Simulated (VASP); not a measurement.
# LaP (F-43m) in VASP: further runs

The runs below take LaP through single point, with PBE, r2SCAN.

Program: VASP 6.6.1. These are calculated values, not measurements. Logs are shortened: lines on timing, memory, paths and dates and some standing lists are left out, and cuts for length are marked.

## (1) The cell of the first run

It takes space group F-43m (No. 216, cubic). The conventional cell has a = 6.495 Å, b = 6.495 Å, c = 6.495 Å, α = 90.00°, β = 90.00°, γ = 90.00°. La (site symmetry -43m) has 4 P at 2.81 Å within 3.7 Å. Within 3.7 Å of P (site symmetry -43m) lie 4 La at 2.81 Å.

## (2) Single point, PBE

INCAR

```
SYSTEM = LaP
PREC = Accurate ; ENCUT = 500
EDIFF = 1E-6 ; ISMEAR = 0
SIGMA = 0.05 ; LREAL = .False.
LASPH = .True. ; NELM = 200
ALGO = Normal ; ISIF = 2
LWAVE = .False. ; LCHARG = .False.
GGA = PE ; NBANDS = 15
GGA_COMPAT = .False. ; LMAXMIX = 6
```

KPOINTS

```
regular mesh
0
Gamma
  6 6 6
  0 0 0
```

POSCAR

```
LaP
1.0
    0.0000000000      3.2475721702      3.2475721702
    3.2475721702      0.0000000000      3.2475721702
    3.2475721702      3.2475721702      0.0000000000
La P
1 1
Direct
    0.0000000000      0.0000000000      0.0000000000
    0.2500000000      0.2500000000      0.2500000000
```

Potentials or basis: VASP PAW PBE potentials, release 64 (La, P).

Launch:

```sh
cat potpaw_PBE.64/La/POTCAR potpaw_PBE.64/P/POTCAR > POTCAR
mpirun -np 1 vasp_std > vasp.out
```

OUTCAR:

```text
SYSTEM = LaP
   PREC = Accurate
   ENCUT = 500
   EDIFF = 1E-6
   ISMEAR = 0
   LREAL = .False.
   LASPH = .True.
   NELM = 200
   ISIF = 2
   GGA = PE

 ion  position               nearest neighbor table
   1  0.000  0.000  0.000-   2 2.81   2 2.81   2 2.81   2 2.81
   2  0.250  0.250  0.250-   1 2.81   1 2.81   1 2.81   1 2.81

  LATTYP: Found a face centered cubic cell.
 ALAT       =     6.4951443404

  Lattice vectors:

 A1 = (   0.0000000000,   3.2475721702,   3.2475721702)
 A2 = (   3.2475721702,   0.0000000000,   3.2475721702)
 A3 = (   3.2475721702,   3.2475721702,   0.0000000000)

Analysis of symmetry for initial positions (statically):
=====================================================================
 Subroutine PRICEL returns:
 Original cell was already a primitive cell.

 Routine SETGRP: Setting up the symmetry group for a
 face centered cubic supercell.

 Subroutine GETGRP returns: Found 24 space group operations
 (whereof 24 operations were pure point group operations)
 out of a pool of 48 trial point group operations.

The static configuration has the point symmetry T_d .

Analysis of symmetry for dynamics (positions and initial velocities):
=====================================================================
 Subroutine PRICEL returns:
 Original cell was already a primitive cell.

 Routine SETGRP: Setting up the symmetry group for a
 face centered cubic supercell.

 Subroutine GETGRP returns: Found 24 space group operations
 (whereof 24 operations were pure point group operations)
 out of a pool of 48 trial point group operations.

The dynamic configuration has the point symmetry T_d .

 Subroutine INISYM returns: Found 24 space group operations
 (whereof 24 operations are pure point group operations),
 and found     1 'primitive' translations

----------------------------------------------------------------------------------------

                                     Primitive cell

  volume of cell :      68.5025

  direct lattice vectors                    reciprocal lattice vectors
     0.000000000  3.247572170  3.247572170    -0.153961167  0.153961167  0.153961167
     3.247572170  0.000000000  3.247572170     0.153961167 -0.153961167  0.153961167
     3.247572170  3.247572170  0.000000000     0.153961167  0.153961167 -0.153961167

  length of vectors
     4.592760608  4.592760608  4.592760608     0.266668563  0.266668563  0.266668563

  position of ions in fractional coordinates (direct lattice)
     0.000000000  0.000000000  0.000000000
     0.250000000  0.250000000  0.250000000

  ion indices of the primitive-cell ions
   primitive index   ion index
[... 78 lines left out ...]
   EMIN   =  10.00;   EMAX   =-10.00  energy-range for DOS
   EFERMI =   0.00;   METHOD = LEGACY
   ISMEAR =     0;   SIGMA  =   0.05  broadening in eV -4-tet -1-fermi 0-gaus
   EFERMI_NEDOS =   21; number of points for ismear=-14 and -15
   IALGO  =     38    algorithm
   IMIX   =      4    mixing-type and parameters
     AMIX     =   0.40;   BMIX     =  1.00
     AMIX_MAG =   1.60;   BMIX_MAG =  1.00
  volume/ion in A,a.u.               =      34.25       231.14
  Fermi-wavevector in a.u.,A,eV,Ry     =   1.008198  1.905219 13.829833  1.016464
  Thomas-Fermi vector in A             =   2.141050
   LORBIT       =      0    0 simple, 1 ext, 2 COOP (PROOUT), +10 PAW based schemes
   GGA     = PE    functional components
   LHFCALC =     F    Hartree Fock is set to
   AEXX    =    0.0000 exact exchange contribution
   IVDW    =     0    specifies the selected vdW correction
   LEPSILON=     F    determine dielectric tensor
   LRPA    =     F    only Hartree local field effects (RPA)
 non-spin polarized calculation
 Gauss-broadening in eV      SIGMA  =   0.05
  energy-cutoff  :      500.00
  volume of cell :       68.50
 maximum number of plane-waves:      1807
 NGX is ok and might be reduce to    36
   NGX = 17   NGY = 17   NGZ = 17

 number of electron      15.9999998 magnetization

 Free energy of the ion-electron system (eV)
  ---------------------------------------------------
  ext. energy  EPLUGINS =         0.00000000
  ---------------------------------------------------
  free energy    TOTEN  =       -12.49127348 eV

  energy without entropy =      -12.49127348  energy(sigma->0) =      -12.49127348

 E-fermi :   4.4501     XC(G=0):  -8.4519

 val. band max:        4.2301377589   @ k =   0.5000   0.5000   0.0000
 cond. band min:       5.7363440520   @ k =  -0.3333   0.5000   0.1667
 fundamental gap:      1.5062062931
 Fermi energy:         4.4501221535

 k-point     1 :       0.0000    0.0000    0.0000
  band No.  band energies     occupation
      1     -27.4607      2.00000
      2     -11.1518      2.00000
      3     -11.1518      2.00000
      4     -11.1518      2.00000
      5      -4.2827      2.00000
      6       2.8618      2.00000
      7       2.8618      2.00000
      8       2.8618      2.00000
      9       6.0460      0.00000
     10       7.2579      0.00000
     11       7.2579      0.00000
     12       7.2579      0.00000
     13       7.3381      0.00000
     14       7.3383      0.00000
[... 257 lines left out ...]
      2     -11.5226      2.00000
      3     -11.3106      2.00000
      4     -11.2703      2.00000
      5      -3.4010      2.00000
      6       2.5999      2.00000
      7       3.6364      2.00000
      8       4.2269      2.00000
      9       5.7363      0.00000
     10       6.8680      0.00000
     11       7.1341      0.00000
     12       7.2500      0.00000
     13       7.3306      0.00000
     14       7.4640      0.00000
     15       7.5628      0.00000

------------------------ aborting loop because EDIFF is reached ----------------------------------------

  FORCE on cell =-STRESS in cart. coord.  units (eV):
  Direction    XX          YY          ZZ          XY          YZ          ZX
  --------------------------------------------------------------------------------------
  -------------------------------------------------------------------------------------
  Total        1.2735476      1.2735476      1.2735476     -0.0000000      0.0000000      0.0000000
  in kB       29.7864910     29.7864910     29.7864910     -0.0000000      0.0000000      0.0000000
  external PRESSURE =      29.7864910 kB  Pullay stress =       0.0000000 kB

 VOLUME and BASIS-vectors are now :
 -----------------------------------------------------------------------------
  energy-cutoff  :      500.00
  volume of cell :       68.50
      direct lattice vectors                 reciprocal lattice vectors
     0.000000000  3.247572170  3.247572170    -0.153961167  0.153961167  0.153961167
     3.247572170  0.000000000  3.247572170     0.153961167 -0.153961167  0.153961167
     3.247572170  3.247572170  0.000000000     0.153961167  0.153961167 -0.153961167

 POSITION                                       TOTAL-FORCE (eV/Angst)
 -----------------------------------------------------------------------------------
      0.00000      0.00000      0.00000         0.000000     -0.000000     -0.000000
      1.62379      1.62379      1.62379        -0.000000      0.000000      0.000000
 -----------------------------------------------------------------------------------
    total drift:                                0.000000      0.000000      0.000000

  FREE ENERGIE OF THE ION-ELECTRON SYSTEM (eV)
  ---------------------------------------------------
  free  energy   TOTEN  =       -12.4912734819 eV

  energy  without entropy=      -12.4912734819  energy(sigma->0) =      -12.49127348
```

Run time: 46 s. Hardware: 1 thread of Intel Xeon 8259CL, shared host; peak memory 0.21 GiB.

Results:

```yaml
Free_energy: -12.4913 eV
Pressure: 3.0 GPa
Band_gap_on_the_k_mesh: 1.51 eV
```

Caveat: spin-orbit coupling is left out, which moves the levels of the heavy elements. A k mesh can miss the band edges.

## (3) Single point, PBE (34.95 Å³/atom)

This run uses another cell than the first one, of 34.95 Å³/atom.

INCAR

```
PREC = Accurate
ENCUT = 500
EDIFF = 1E-6
ISMEAR = 0
SIGMA = 0.05
LREAL = F
LASPH = T
NELM = 200
ALGO = Normal
ISIF = 2
LWAVE = F
LCHARG = F
GGA = PE
NBANDS = 15
GGA_COMPAT = F
LMAXMIX = 6
```

KPOINTS

```
Automatic mesh
0
Gamma
  6 6 6
```

POSCAR

```
LaP
1.0
    0.0000000000      3.2694371673      3.2694371673
    3.2694371673      0.0000000000      3.2694371673
    3.2694371673      3.2694371673      0.0000000000
La P
1 1
Direct
    0.0000000000      0.0000000000      0.0000000000
    0.2500000000      0.2500000000      0.2500000000
```

Potentials or basis: VASP PAW PBE potentials, release 64 (La, P).

Launch:

```sh
cat potpaw_PBE.64/La/POTCAR potpaw_PBE.64/P/POTCAR > POTCAR
mpirun -np 1 vasp_std > vasp.out
```

Wall time 52 s (1 thread of Intel Xeon 8259CL, shared host); peak memory 0.21 GiB.

It converged, with:

```yaml
Free_energy: -12.5125 eV
Pressure: 1.9 GPa
Band_gap_on_the_k_mesh: 1.52 eV
```

Levels at points of the mesh, in eV from the valence-band top:
| k point | band 5 | band 6 | band 7 | band 8 | band 9 | band 10 | band 11 | band 12 |
| --- | --- | --- | --- | --- | --- | --- | --- | --- |
| (0.00, 0.00, 0.00) | -8.46 | -1.31 | -1.31 | -1.31 | 1.81 | 2.98 | 2.98 | 2.98 |
| (0.50, 0.00, 0.00) | -7.85 | -1.11 | -0.90 | -0.90 | 2.54 | 2.77 | 2.79 | 2.79 |
| (0.50, 0.50, 0.00) | -7.64 | -2.00 | 0.00 | 0.00 | 1.61 | 2.67 | 2.89 | 2.99 |

Caveat: spin-orbit coupling is left out, which moves the levels of the heavy elements.

## (4) Single point, PBE (36.39 Å³/atom)

This run uses another cell than the first one, of 36.39 Å³/atom.

INCAR

```
SYSTEM = LaP
PREC     = Accurate       ! precision mode
ENCUT    = 500            ! plane-wave cutoff, eV
EDIFF    = 1E-6           ! SCF threshold, eV
ISMEAR   = 0              ! smearing method
SIGMA    = 0.05           ! smearing width, eV
LREAL    = .FALSE.        ! projectors in reciprocal space
LASPH    = .TRUE.         ! aspherical terms in the spheres
NELM     = 200            ! most SCF steps
ALGO     = Normal         ! electronic algorithm
ISIF     = 2              ! what is computed and relaxed
LWAVE    = .FALSE.        ! write WAVECAR
LCHARG   = .TRUE.         ! write CHGCAR
GGA      = PE             ! functional
LELF     = .TRUE.         ! ELF
LVHAR    = .TRUE.       
NBANDS   = 15             ! bands
GGA_COMPAT= .FALSE.      
LMAXMIX  = 6              ! l up to which the mixer works
```

KPOINTS

```
Automatic mesh
0
G
  6 6 6
  0 0 0
```

POSCAR

```
LaP
1.0
    0.0000000000      3.3136859617      3.3136859617
    3.3136859617      0.0000000000      3.3136859617
    3.3136859617      3.3136859617      0.0000000000
La P
1 1
Direct
    0.0000000000      0.0000000000      0.0000000000
    0.2500000000      0.2500000000      0.2500000000
```

Launch:

```sh
cat potpaw_PBE.64/La/POTCAR potpaw_PBE.64/P/POTCAR > POTCAR
mpirun -np 1 vasp_std > vasp.out
```

Run time: 42 s. Hardware: 1 thread of Intel Xeon 8259CL, shared host; peak memory 0.21 GiB.

Results (log left out):

```
Free energy            : -12.5280 eV
Pressure               : -0.1 GPa
Band gap on the k mesh : 1.55 eV
```

Levels at points of the mesh, in eV from the valence-band top:
| k point | band 4 | band 5 | band 6 | band 7 | band 8 | band 9 | band 10 | band 11 | band 12 | band 13 |
| --- | --- | --- | --- | --- | --- | --- | --- | --- | --- | --- |
| (0.00, 0.00, 0.00) | -15.52 | -8.37 | -1.22 | -1.22 | -1.22 | 1.78 | 2.86 | 2.86 | 2.86 | 3.05 |
| (0.50, 0.00, 0.00) | -15.55 | -7.82 | -1.09 | -0.83 | -0.83 | 2.48 | 2.68 | 2.70 | 2.70 | 2.99 |
| (0.50, 0.50, 0.00) | -15.61 | -7.63 | -1.88 | -0.01 | -0.01 | 1.63 | 2.60 | 2.79 | 2.88 | 2.88 |

Caveat: spin-orbit coupling is left out, which moves the levels of the heavy elements. A k mesh can miss the band edges.

## (5) Single point, r2SCAN (35.02 Å³/atom)

This run uses another cell than the first one, of 35.02 Å³/atom.

POSCAR

```
LaP
1.0
    0.0000000000      3.2715751742      3.2715751742
    3.2715751742      0.0000000000      3.2715751742
    3.2715751742      3.2715751742      0.0000000000
La P
1 1
Direct
    0.0000000000      0.0000000000      0.0000000000
    0.2500000000      0.2500000000      0.2500000000
```

INCAR.step1

```
SYSTEM = LaP
PREC = Accurate
ENCUT = 550
ISMEAR = 0
SIGMA = 0.05
LREAL = .False.
LASPH = .True.
NELM = 200
NBANDS = 15
GGA = PE
ALGO = Normal
EDIFF = 1E-5
LWAVE = .True.
LCHARG = .False.
GGA_COMPAT = .False.
LMAXMIX = 6
```

INCAR.step2

```
SYSTEM = LaP
PREC = Accurate
ENCUT = 550
EDIFF = 1E-6
ISMEAR = 0
SIGMA = 0.05
LREAL = .False.
LASPH = .True.
NELM = 200
ALGO = Normal
ISIF = 2
LWAVE = .False.
LCHARG = .False.
METAGGA = R2SCAN
LMIXTAU = .True.
NBANDS = 15
ISTART = 1
GGA_COMPAT = .False.
LMAXMIX = 6
```

KPOINTS

```
regular mesh
0
Gamma
  6 6 6
  0 0 0
```

Launch:

```sh
cat potpaw_PBE.64/La/POTCAR potpaw_PBE.64/P/POTCAR > POTCAR
cp INCAR.step1 INCAR
mpirun -np 1 vasp_std > vasp.out
cp INCAR.step2 INCAR
mpirun -np 1 vasp_std > vasp.out
```

Run time: 2.7 min. Hardware: 1 thread of Intel Xeon 8259CL, shared host; peak memory 0.23 GiB.

The run converged. Its results:

```yaml
Free_energy: -41.3744 eV
Pressure: 2.0 GPa
Band_gap_on_the_k_mesh: 1.74 eV
```

Levels at points of the mesh, in eV from the valence-band top:
```csv
k point,band 5,band 6,band 7,band 8,band 9,band 10,band 11,band 12
"(0.00, 0.00, 0.00)",-8.83,-1.36,-1.36,-1.36,2.20,3.45,3.45,3.48
"(0.50, 0.00, 0.00)",-8.20,-1.11,-0.92,-0.92,2.93,3.26,3.26,3.26
"(0.50, 0.50, 0.00)",-7.97,-2.01,0.00,0.00,1.84,3.11,3.40,3.50
```

Caveat: the PAW data sets were made with another functional, which shifts forces and pressure a little; spin-orbit coupling is left out, which moves the levels of the heavy elements. A k mesh can miss the band edges.

## (6) Single point, r2SCAN (35.75 Å³/atom)

This run uses another cell than the first one, of 35.75 Å³/atom.

POSCAR

```
LaP
1.0
    0.0000000000      3.2941384746      3.2941384746
    3.2941384746      0.0000000000      3.2941384746
    3.2941384746      3.2941384746      0.0000000000
La P
1 1
Direct
    0.0000000000      0.0000000000      0.0000000000
    0.2500000000      0.2500000000      0.2500000000
```

INCAR.step1

```
SYSTEM = LaP
PREC     = Accurate       ! precision mode
ENCUT    = 550            ! plane-wave cutoff, eV
ISMEAR   = 0              ! smearing method
SIGMA    = 0.05           ! smearing width, eV
LREAL    = .False.        ! projectors in reciprocal space
LASPH    = .True.         ! aspherical terms in the spheres
NELM     = 200            ! most SCF steps
NBANDS   = 15             ! bands
GGA      = PE             ! functional
ALGO     = Normal         ! electronic algorithm
EDIFF    = 1E-5           ! SCF threshold, eV
LWAVE    = .True.         ! write WAVECAR
LCHARG   = .False.        ! write CHGCAR
GGA_COMPAT= .False.      
LMAXMIX  = 6              ! l up to which the mixer works
```

INCAR.step2

```
SYSTEM = LaP
PREC     = Accurate       ! precision mode
ENCUT    = 550            ! plane-wave cutoff, eV
EDIFF    = 1E-6           ! SCF threshold, eV
ISMEAR   = 0              ! smearing method
SIGMA    = 0.05           ! smearing width, eV
LREAL    = .False.        ! projectors in reciprocal space
LASPH    = .True.         ! aspherical terms in the spheres
NELM     = 200            ! most SCF steps
ALGO     = Normal         ! electronic algorithm
ISIF     = 2              ! what is computed and relaxed
LWAVE    = .False.        ! write WAVECAR
LCHARG   = .True.         ! write CHGCAR
METAGGA  = R2SCAN         ! meta-GGA
LMIXTAU  = .True.       
LELF     = .True.         ! ELF
LVHAR    = .True.       
NBANDS   = 15             ! bands
ISTART   = 1            
GGA_COMPAT= .False.      
LMAXMIX  = 6              ! l up to which the mixer works
```

KPOINTS

```
Automatic mesh
0
Gamma
  6 6 6
  0 0 0
```

Potentials or basis: VASP PAW PBE potentials, release 64 (La, P).

Launch:

```sh
cat potpaw_PBE.64/La/POTCAR potpaw_PBE.64/P/POTCAR > POTCAR
cp INCAR.step1 INCAR
mpirun -np 1 vasp_std > vasp.out
cp INCAR.step2 INCAR
mpirun -np 1 vasp_std > vasp.out
```

Run time: 3.1 min. Hardware: 1 thread of Intel Xeon 8259CL, shared host; peak memory 0.24 GiB.

The run converged. Its results:

- Free energy: -41.3877 eV
- Pressure: 0.9 GPa
- Band gap on the k mesh: 1.75 eV

Levels at points of the mesh, in eV from the valence-band top:
```tsv
k point	band 5	band 6	band 7	band 8	band 9	band 10	band 11	band 12
(0.00, 0.00, 0.00)	-8.78	-1.31	-1.31	-1.31	2.19	3.43	3.43	3.43
(0.50, 0.00, 0.00)	-8.18	-1.10	-0.88	-0.88	2.91	3.21	3.22	3.22
(0.50, 0.50, 0.00)	-7.97	-1.95	-0.01	-0.01	1.84	3.07	3.35	3.44
```

Caveat: the PAW data sets were made with another functional, which shifts forces and pressure a little; spin-orbit coupling is left out, which moves the levels of the heavy elements. A k mesh can miss the band edges.

## (7) Summary

```csv
level,cell,cutoff (eV),gap on the mesh (eV),pressure (GPa)
PBE,"a = 4.593 Å, angles 60.0°, 2 atoms",500,1.51,3.0
PBE,"a = 4.624 Å, angles 60.0°, 2 atoms",500,1.52,1.9
PBE,"a = 4.686 Å, angles 60.0°, 2 atoms",500,1.55,-0.1
r2SCAN,"a = 4.627 Å, angles 60.0°, 2 atoms",550,1.74,2.0
r2SCAN,"a = 4.659 Å, angles 60.0°, 2 atoms",550,1.75,0.9
```

Alike in all rows: task single point; potentials or basis VASP PAW PBE potentials, release 64 (La, P); no spin polarisation; k mesh 6 × 6 × 6; smearing gaussian 0.05 eV.

Caveats: spin-orbit coupling is left out, which moves the levels of the heavy elements; the PAW data sets were made with another functional, which shifts forces and pressure a little (at least some runs).

Total energies depend on the potentials used, so only differences within one code and one set of settings carry meaning.
